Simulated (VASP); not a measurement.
A periodic (001) film of InP (zinc blende) under uniaxial in-plane strain, normal axis and ions relaxed with LDA. Gaps from LDA in VASP (PAW), over mesh and path in the film cell's folded zone.

Unless said otherwise, spin-orbit coupling is left out, though it shifts the bands of the heavy elements here.

```csv
strain (%),gap (eV)
-1,0.575
+1,0.532
```

Take the line through the two rows and predict the gap at +2 %.

The slope is -0.021 eV per cent, which gives 0.553 + (-0.021)(+2) = 0.51 eV. The run gave 0.47 eV, -0.04 eV from the line.

The compound is InP in the zinc blende structure.
